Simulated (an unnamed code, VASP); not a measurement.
**TaS2 (2H TaS2 monolayer): VASP beside the unnamed code**

One calculation is typed for both programs; each brings its own data sets. How far apart do they land? Of the first pair: The structure shown is the end of the unnamed-code relaxation below.

Main program and level: unnamed code; plane waves, with VASP 6.6.1 beside it; PBE.

### Step 1. The starting structure

The cell holds 3 atoms: 1 Ta and 2 S. Its edges and angles: a = 3.343 Å, b = 3.343 Å, c = 16.560 Å, α = 90.0°, β = 90.0°, γ = 120.0°. As first built, before any earlier steps moved the atoms or strained the cell (in the runner's words): own sheet built from covalent radii; start for a relaxation. Vacuum lies along c.

### Step 2. The unnamed code: relaxation, PBE

The unnamed code runs on its default PAW (the set named soft_2) files.

This run makes the geometry at which the two programs are then compared.

File input.yaml:

```yaml
crystal:
  lattice:
    - [3.3379137602, 0.0, 0.0]
    - [-1.6689568801, 2.890718112, 0.0]
    - [0.0, 0.0, 16.56]
  atoms:
    - { symbol: Ta, position: [0.0, 0.0, 0.5] }
    - { symbol: S, position: [0.3333333333, 0.6666666667, 0.594587611] }
    - { symbol: S, position: [0.3333333333, 0.6666666667, 0.405412389] }
kpoints:
  mp_grid: { grid: [8, 8, 1] }
scf:
  occupations: { method: fermi_dirac, width: 0.05 }
  max_iter: 100
hamiltonian:
  xc: pbe
relax:
  adjacent_minimum: "off"
  f_tol: 0.01
  max_steps: 60
  cell: { fix: [c, alpha, beta] }
```

Command:

```console
$ dft run input.yaml --threads 4 --pin off --max-ram 10240MiB --backend cpu --events-out ev --progress --plain --runs-dir out
```

Numbers of over 12 decimals in the logs are rounded to 6 here.

Log:

```text
Engine: dft, x86_64-unknown-linux-gnu
Pseudopotentials: kind: paw
Pseudopotential: Ta, paw, valence charge 13, recommended cutoff 420 eV (normal), Ta.paw
Pseudopotential: S, paw, valence charge 6, recommended cutoff 420 eV (normal), S.paw
Functional definition: PBE
  parameter kappa = 0.804
  parameter beta = 0.066725
  exchange = pbe_x(kappa = kappa, mu = beta*pi^2/3)
  correlation = pbe_c(beta = beta)
Crystal: 3 atoms, lattice volume = 159.787 Å³
Basis set: ecut = 420 eV, 3163 PW (Γ), exchange–correlation on 48×48×240 points (8 copies of the dense FFT grid, shifted against one another)
Bands: 17, of which v1, the nominal top of the filled ones, is band 13 counted from 1 (12 counted from 0)
Symmetry: 12 space group operations
Space group: P-6m2 (ITA 187), of the structure as read, at distance tolerance 5.4e-5 Å
k-points: 10 of 64 (time reversal used)
Non-local potential: Ta, projectors of the file, l = 0: 3, l = 1: 2, l = 2: 2, l = 3: 1
Non-local potential: S, projectors of the file, l = 0: 2, l = 1: 2, l = 2: 2
PAW form: soft (Blöchl's): semilocal exchange-correlation on the pseudo side does not see the compensation charge
PAW one-centre angular grid: Ta, 590 points (default); XC on 64 Gauss nodes
PAW one-centre angular grid: S, 110 points (default); XC on 64 Gauss nodes
Initial density: superposition of atomic densities (neutral atoms: chi_scale 0, normalization atom), corrected by the library's trained network
Initial wavefunctions: pseudopotential atomic-orbital guess
Functional: x = pbe(κ = 0.804, μ = 0.219515), c = pbe(β = 0.066725)
SCF iter   1: F=—  HF=-11739.553303 eV  |F-HF|=—  |Δ(HF+E_count)|=         —  Δρ=2.19e-3  dr2=9.31e-3  ethr=1.77e-3  ⟨swp⟩=8.8  Hψ=1132  notcnv=0
preconditioner: auto → LDOS  [metal: Δε(μ)=0.051 eV  Ē_g=8.650 eV  σ=0.050 eV  W_gap=0.25  n_scr=10 (ndim 8)  ℏωp=12.1 eV  f_vac=0.600  D(μ)=3.25/eV (n_scr^D=10)  β→1.0]
SCF iter   2: F=—  HF=-11739.559325 eV  |F-HF|=—  |Δ(HF+E_count)|=   6.02e-3  Δρ=6.40e-4  dr2=7.58e-4  ethr=3.72e-5  ⟨swp⟩=2.6  Hψ=407  notcnv=0
SCF iter   3: F=—  HF=-11739.559388 eV  |F-HF|=—  |Δ(HF+E_count)|=   6.30e-5  Δρ=2.93e-4  dr2=2.91e-4  ethr=3.03e-6  ⟨swp⟩=2.1  Hψ=262  notcnv=0
SCF iter   4: F=—  HF=-11739.559369 eV  |F-HF|=—  |Δ(HF+E_count)|=   1.93e-5  Δρ=1.20e-4  dr2=6.60e-5  ethr=1.16e-6  ⟨swp⟩=2.2  Hψ=227  notcnv=0
SCF iter   5: F=—  HF=-11739.559232 eV  |F-HF|=—  |Δ(HF+E_count)|=   1.37e-4  Δρ=4.64e-5  dr2=1.11e-5  ethr=2.64e-7  ⟨swp⟩=1.9  Hψ=200  notcnv=0
SCF iter   6: F=—  HF=-11739.559234 eV  |F-HF|=—  |Δ(HF+E_count)|=   2.02e-6  Δρ=1.14e-5  dr2=6.31e-7  ethr=4.43e-8  ⟨swp⟩=2.0  Hψ=220  notcnv=0
SCF iter   7: F=-11739.559234 eV  HF=-11739.559234 eV  |F-HF|=5.07e-8  |Δ(HF+E_count)|=   2.13e-7  Δρ=2.47e-6  dr2=9.48e-9  ethr=4.00e-10  ⟨swp⟩=6.0  Hψ=713  notcnv=0
SCF 1 converged in 7 iterations: F = -11739.559234 eV  dr2 = 9.48e-9
  greatest PAW one-centre occupation: 0.999 electrons in one spin orbital (limit 2), on the Ta atom at site 0 (counted from 0), in its partial waves of l = 0
relax step   1: F+E_penalty+E_count = -11739.55923428 eV  Δ(F+E_penalty+E_count) = +0.000e0 eV  max|allowed force component| = 5.216e-2 eV/Å  Δτ_max = 0.0000 Å  P = +0.002 GPa  Ω = 159.787 Å³  fix = [c, alpha, beta]  reactions: c -0.164 GPa  (7 SCF iters, dr2 threshold 1.00e-7 eV, accepted)
[...]
relax step   2: F+E_penalty+E_count = -11739.55862134 eV  Δ(F+E_penalty+E_count) = +6.129e-4 eV  max|allowed force component| = 8.930e-2 eV/Å  Δτ_max = 0.0125 Å  P = +0.021 GPa  Ω = 161.007 Å³  energy of the carried Pulay correction = -6.774e-5 eV  fix = [c, alpha, beta]  (5 SCF iters, dr2 threshold 1.70e-7 eV, rejected (line search))
[...]
relax step   3: F+E_penalty+E_count = -11739.55959117 eV  Δ(F+E_penalty+E_count) = -3.569e-4 eV  max|allowed force component| = 8.570e-5 eV/Å  Δτ_max = 0.0048 Å  P = +0.000 GPa  Ω = 160.284 Å³  energy of the carried Pulay correction = -2.768e-5 eV  fix = [c, alpha, beta]  reactions: c -0.000 GPa  (8 SCF iters, accepted)
[...]
relax step   4: F+E_penalty+E_count = -11739.55962301 eV  Δ(F+E_penalty+E_count) = -3.184e-5 eV  max|allowed force component| = 7.684e-5 eV/Å  Δτ_max = 0.0000 Å  P = +0.001 GPa  Ω = 160.284 Å³  fix = [c, alpha, beta]  reactions: c +0.000 GPa  stress off target by 6.16e-4 GPa on what of the cell is left free  SCF on the basis re-selected at this cell (its energy is not comparable with the rows above)  (4 SCF iters)
basis re-selected at this cell: Δ(F+E_penalty+E_count) = -3.184e-5 eV, ΔP = +0.000 GPa vs the last step (what re-selecting the basis moved, of the pressure what is left beyond the Pulay correction that the steps carried, after the strain that the cell walked since its last selection, with what the two solves' SCF thresholds leave and, on support functions, any second-order correction that the steps lacked; it is no m [...]
SCF converged after 4 iterations
Free energy (F): -11739.559623 eV
Harris-Foulkes:  -11739.559623 eV  (|F-HF|=2.66e-10)
Internal energy: -11739.534660 eV  (E = F + TS)
E sigma→0 (E₀):  -11739.547141 eV
Entropy (-TS):   -0.024963 eV (-8.321 meV/atom)
Fermi energy:    -0.282651 eV
--- Per-component energies (eV) ---
  E_band       = -437.754763
  E_kinetic    = 579.240061
  E_local      = -9970.815177  (includes V_loc(G=0)·N_el)
  E_nonlocal   = 70.946528
  E_hartree    = 4692.398801
  E_xc         = -412.780434
  E_vxc        = -379.011369  (∫ρ·V_xc dr)
  E_paw        = -9597.135689  (= ΣΔE_a)
  E_vpaw       = -122.912683  (= ΣTr[D̂ρ^β])
  E_aug_tail   = 0.000153  (compensation charges beyond the density's cutoff)
  E_ewald      = 2898.611098
  E_smearing   = -0.024963  (= −TS)
  E_closure    = -0.000000  (closes the sum)
  Σ components = -11739.559623   (vs F -11739.559623, Δ=0.00e0)
--- Forces (eV/Å), atoms counted from 1 ---
  atom   1  Ta    -0.00000000     0.00000000     0.00000000
  atom   2  S     -0.00000000     0.00000000     0.00007684
  atom   3  S     -0.00000000     0.00000000    -0.00007684
  max |Σ_I F_I| component: 1.27e-16 eV/Å
--- Stress (GPa, compression-positive) ---
        0.000616      -0.000000       0.000000
       -0.000000       0.000616      -0.000000
        0.000000      -0.000000       0.000326
  P = ⅓ Tr σ = 0.0005 GPa (0.005 kbar)
--- Relaxed structure (3 steps of the walk, 2 accepted, 1 SCFs on fresh bases) ---
  F+E_penalty+E_count = -11739.55962301 eV   max|allowed force component| = 7.684e-5 eV/Å   (the final SCF, on the basis selected at the relaxed cell)
  cell:  # Å, volume = 160.2844 Å³
    - [3.343106, 2.8824196013821514e-19, 0]
    - [-1.671553, 2.895215, 0]
    - [0, 0, 16.56]
  atoms:
    - { symbol: Ta, position: [0, -2.8783559898885975e-17, 0.5] }
    - { symbol: S, position: [0.333333, 0.666667, 0.594297] }
    - { symbol: S, position: [0.333333, 0.666667, 0.405703] }
```

Wall time 3 s (4 threads of Intel Xeon Platinum 8488C (Sapphire Rapids), shared host); peak memory 0.46 GiB.

Reading the cycles: dr2 is the Hartree energy of the density residual (eV), the measure of convergence; HF is the Harris–Foulkes estimate of the energy, which meets the free energy F at convergence.

### Step 3. VASP: single point, PBE, cell relaxed in part, pair 1

The same cell, functional, mesh and smearing now go to VASP, with its own data sets.

Lines of VASP's logs that name or quote its potential files are left out.

File INCAR:

```
SYSTEM = TaS2
PREC = Accurate
ENCUT = 500
EDIFF = 1E-06
NELM = 120
ISMEAR = -1
SIGMA = 0.05
LREAL = .FALSE.
ALGO = Normal
GGA = PE
NBANDS = 17
LASPH = .TRUE.
LORBIT = 11
LWAVE = .FALSE.
LCHARG = .FALSE.
ISIF = 2
GGA_COMPAT = .FALSE.
```

File POSCAR:

```
TaS2
1.0
    3.3431062658      0.0000000000      0.0000000000
   -1.6715531329      2.8952149537      0.0000000000
    0.0000000000      0.0000000000     16.5600000000
Ta S
1 2
Direct
    0.0000000000      0.0000000000      0.5000000000
    0.3333333333      0.6666666667      0.5942972427
    0.3333333333      0.6666666667      0.4057027573
```

File KPOINTS:

```
Automatic mesh
0
Gamma
8 8 1
0 0 0
```

Potentials, in the order of the species: Ta_pv and S (PBE family, release 64).

Command:

```console
$ mpirun -np 1 vasp_std
```

Log:

```text
[banner, memory and clock lines left out]
running    1 mpi-ranks, on    1 nodes
 distrk:  each k-point on    1 cores,    1 groups
 distr:  one band on    1 cores,    1 groups

 POSCAR found type information on POSCAR TaS
 POSCAR found :  2 types and       3 ions
 LDA part: xc-table for (Slater+PW92), standard interpolation
 POSCAR, INCAR and KPOINTS ok, starting setup
 FFT: planning ... GRIDC
 FFT: planning ... GRID_SOFT
 FFT: planning ... GRID
 WAVECAR not read
 entering main loop
       N       E                     dE             d eps       ncg     rms          rms(c)
DAV:   1     0.128097736696E+03    0.12810E+03   -0.10618E+04   412   0.101E+03
DAV:   2    -0.134982635601E+02   -0.14160E+03   -0.14006E+03   460   0.217E+02
DAV:   3    -0.246468574764E+02   -0.11149E+02   -0.11062E+02   470   0.605E+01
DAV:   4    -0.248489418211E+02   -0.20208E+00   -0.20168E+00   496   0.897E+00
DAV:   5    -0.248539642417E+02   -0.50224E-02   -0.50189E-02   470   0.135E+00    0.188E+01
DAV:   6    -0.233527317903E+02    0.15012E+01   -0.70557E+00   400   0.158E+01    0.978E+00
DAV:   7    -0.232435626396E+02    0.10917E+00   -0.10200E+00   414   0.568E+00    0.324E+00
DAV:   8    -0.232241275899E+02    0.19435E-01   -0.18467E-01   430   0.266E+00    0.990E-01
DAV:   9    -0.232212731448E+02    0.28544E-02   -0.85383E-03   507   0.654E-01    0.445E-01
DAV:  10    -0.232198641474E+02    0.14090E-02   -0.67839E-03   435   0.502E-01    0.810E-02
DAV:  11    -0.232196753146E+02    0.18883E-03   -0.67369E-04   439   0.165E-01    0.627E-02
DAV:  12    -0.232195516090E+02    0.12371E-03   -0.42107E-04   437   0.121E-01    0.627E-02
DAV:  13    -0.232195128484E+02    0.38761E-04   -0.14157E-04   418   0.718E-02    0.164E-02
DAV:  14    -0.232196109850E+02   -0.98137E-04   -0.84838E-05   414   0.473E-02    0.168E-02
DAV:  15    -0.232196337927E+02   -0.22808E-04   -0.13286E-05   450   0.204E-02    0.115E-02
DAV:  16    -0.232196828332E+02   -0.49041E-04   -0.90985E-06   436   0.114E-02    0.114E-02
DAV:  17    -0.232197320046E+02   -0.49171E-04   -0.37517E-06   343   0.797E-03    0.267E-03
DAV:  18    -0.232197526732E+02   -0.20669E-04   -0.10089E-06   355   0.426E-03    0.127E-03
DAV:  19    -0.232197642427E+02   -0.11569E-04   -0.90927E-07   347   0.261E-03    0.403E-04
DAV:  20    -0.232197662719E+02   -0.20292E-05   -0.14025E-07   325   0.124E-03    0.433E-04
DAV:  21    -0.232197667084E+02   -0.43652E-06   -0.19421E-08   228   0.570E-04
   1 F= -.23219767E+02 E0= -.23207269E+02  d E =-.249954E-01
```

Hardware: 1 MPI rank of Intel Xeon Platinum 8259CL at 2.50GHz (Skylake/Cascade Lake), shared host.

OUTCAR, selected parts (step 3):

```text
ion  position               nearest neighbor table
   1  0.000  0.000  0.500-   2 2.48   3 2.48   2 2.48   3 2.48   2 2.48   3 2.48
   2  0.333  0.667  0.594-   1 2.48   1 2.48   1 2.48
   3  0.333  0.667  0.406-   1 2.48   1 2.48   1 2.48

  LATTYP: Found a hexagonal cell.
 ALAT       =     3.3431062658
 C/A-ratio  =     4.9534770011

 Subroutine GETGRP returns: Found 12 space group operations
 (whereof 12 operations were pure point group operations)

The static configuration has the point symmetry D_3h.

 Found     10 irreducible k-points:

   k-points           NKPTS =     10   k-points in BZ     NKDIM =     10   number of bands    NBANDS=     17

   dimension x,y,z NGX =    24 NGY =   24 NGZ =  126
   dimension x,y,z NGXF=    48 NGYF=   48 NGZF=  252

   ENCUT  =  500.0 eV  36.75 Ry    6.06 a.u.   6.10  6.10 30.19*2*pi/ulx,y,z

   NELECT =      23.0000    total number of electrons

 k-points in reciprocal lattice and weights: Automatic mesh
   0.00000000  0.00000000  0.00000000       0.016
   0.12500000  0.00000000  0.00000000       0.094
   0.25000000  0.00000000  0.00000000       0.094
   0.37500000  0.00000000  0.00000000       0.094
   0.50000000  0.00000000  0.00000000       0.047
   0.12500000  0.12500000  0.00000000       0.094
   0.25000000  0.12500000  0.00000000       0.188
   0.37500000  0.12500000  0.00000000       0.188
   0.25000000  0.25000000  0.00000000       0.094
   0.37500000  0.25000000  0.00000000       0.094

 average (electrostatic) potential at core
       1 -45.0582       2 -93.1622       3 -93.1622

 E-fermi :  -2.0549

 k-point     1 :       0.0000    0.0000    0.0000
  band No.  band energies     occupation
    ...
      7      -4.5059      2.00000
      8      -4.5059      2.00000
      9      -3.5819      2.00000
     10      -3.3871      2.00000
     11      -3.3871      2.00000
     12      -1.0317      0.00000
     13       1.1644      0.00000
     14       1.1644      0.00000
     15       1.2641      0.00000
     16       1.2641      0.00000
    ...

 k-point     2 :       0.1250    0.0000    0.0000
  band No.  band energies     occupation
    ...
      7      -5.1146      2.00000
      8      -4.3185      2.00000
      9      -4.2979      2.00000
     10      -3.7101      2.00000
     11      -3.1211      2.00000
     12      -1.2810      0.00000
     13       0.9938      0.00000
     14       1.1160      0.00000
     15       1.1394      0.00000
     16       1.5965      0.00000
    ...

 k-point     3 :       0.2500    0.0000    0.0000
  band No.  band energies     occupation
    ...
      8      -5.2562      2.00000
      9      -4.3197      2.00000
     10      -3.8777      2.00000
     11      -3.3075      2.00000
     12      -2.0342      0.79630
     13       1.0303      0.00000
     14       1.0330      0.00000
     15       1.5448      0.00000
     16       2.4073      0.00000
     17       4.3013      0.00000

  Total       -0.0167811     -0.0167811     -0.0072674      0.0000000      0.0000000      0.0000000
  in kB       -0.1677413     -0.1677413     -0.0726436      0.0000000      0.0000000      0.0000000
  external PRESSURE =      -0.1360421 kB  Pullay stress =       0.0000000 kB

  energy-cutoff  :      500.00
  volume of cell :      160.28
      direct lattice vectors                 reciprocal lattice vectors
     3.343106266  0.000000000  0.000000000     0.299123007  0.172698749  0.000000000
    -1.671553133  2.895214954  0.000000000     0.000000000  0.345397498  0.000000000
     0.000000000  0.000000000 16.560000000     0.000000000  0.000000000  0.060386473

 POSITION                                       TOTAL-FORCE (eV/Angst)
 -----------------------------------------------------------------------------------
      0.00000      0.00000      8.28000         0.000000     -0.000000      0.000000
     -0.00000      1.93014      9.84156        -0.000000      0.000000      0.006642
     -0.00000      1.93014      6.71844        -0.000000     -0.000000     -0.006642
 -----------------------------------------------------------------------------------
    total drift:                                0.000000     -0.000000     -0.000000

  FREE ENERGIE OF THE ION-ELECTRON SYSTEM (eV)
  ---------------------------------------------------
  free  energy   TOTEN  =       -23.2197667084 eV

  energy  without entropy=      -23.1947713110  energy(sigma->0) =      -23.20726901

 total charge
# of ion       s       p       d       tot
------------------------------------------
    1        0.296   6.209   2.275   8.780
    2        1.351   2.381   0.000   3.732
    3        1.351   2.381   0.000   3.732
--------------------------------------------------
tot          2.998  10.971   2.275  16.243

[... 3 further parts left out ...]
```

### Step 4. Side by side

Known differences besides the potentials themselves: the data sets hold 25 valence electrons in the unnamed code (on its default PAW (the set named soft_2) files) and 23 in VASP; the cutoff is 420 eV in the unnamed code and 500 eV in VASP; the unnamed code's pressure holds a Pulay correction, VASP's none. Total energies have different zeros and are not compared.

Compared:

```tsv
quantity	unnamed code	VASP	difference
pressure (GPa)	0.00	-0.01	+0.01
```

The largest component of a force difference here is 7 meV/Å. Where the cell holds vacuum, a pressure given here is an average over it and none of the material.

### Step 5. The unnamed code: relaxation, PBE

The two programs are compared at the cell with which this relaxation starts, whose forces are those of its first step.

The structure compared here is the start of the unnamed-code relaxation; VASP solves that cell, so the two are compared at the walk's first step.

File input.yaml:

```yaml
crystal:
  lattice:
    - [3.5035, 0.0, 0.0]
    - [-1.75175, 3.03412, 0.0]
    - [0.0, 0.0, 16.56]
  atoms:
    - { symbol: Ta, position: [0.0, 0.0, 0.5] }
    - { symbol: S, position: [0.33333333, 0.66666667, 0.60754085] }
    - { symbol: S, position: [0.33333333, 0.66666667, 0.39245915] }
kpoints:
  mp_grid: { grid: [6, 6, 1] }
scf:
  occupations: { method: fermi_dirac, width: 0.05 }
  max_iter: 100
hamiltonian:
  xc: pbe
relax:
  adjacent_minimum: "off"
  f_tol: 0.05
  max_steps: 40
  cell: { fix: [c, alpha, beta] }
```

Command:

```console
$ dft run input.yaml --threads 4 --pin off --max-ram 10240MiB --backend cpu --events-out ev --progress --plain --runs-dir out
```

Log:

```text
[...]
Crystal: 3 atoms, lattice volume = 176.033 Å³
Basis set: ecut = 420 eV, 3445 PW (Γ), exchange–correlation on 48×48×240 points (8 copies of the dense FFT grid, shifted against one another)
Bands: 17, of which v1, the nominal top of the filled ones, is band 13 counted from 1 (12 counted from 0)
Symmetry: 12 space group operations
[...]
k-points: 7 of 36 (time reversal used)
[...]
P = ⅓ Tr σ = -0.0055 GPa (-0.055 kbar)
--- Relaxed structure (6 steps of the walk, 6 accepted, 1 SCFs on fresh bases) ---
[...]
cell:  # Å, volume = 159.7869 Å³
    - [3.337914, 0.0, 0]
    - [-1.668957, 2.890718, 0]
    - [0, 0, 16.56]
  atoms:
    - { symbol: Ta, position: [3.7007434429898756e-17, 3.2895496857430804e-17, 0.5] }
    - { symbol: S, position: [0.333333, 0.666667, 0.594588] }
    - { symbol: S, position: [0.333333, 0.666667, 0.405412] }
[key lines of the parts left out:]
SCF converged after 6 iterations
Free energy (F): -11739.560686 eV
Fermi energy:    -0.257998 eV
```

The job ended after 6.7 s (4 threads of Intel Xeon Platinum 8488C (Sapphire Rapids), shared host; peak memory 0.47 GiB).

(Continued in part 2 of 2.)

[Lines on the potential files, build, host, timing and source positions are cut from VASP's logs without a mark.]

[Logs are printed without paths, hosts, clocks, repeated set-up lines and the standing remarks that a program may print on its own settings, such as how far it seeks lower states.]

[Hosts, paths, dates, database ids (printed as entryN), source tags and the programs' standing remarks are cut or masked in the printed files.]

[VASP runs that did not converge can be left out without a line of their own.]
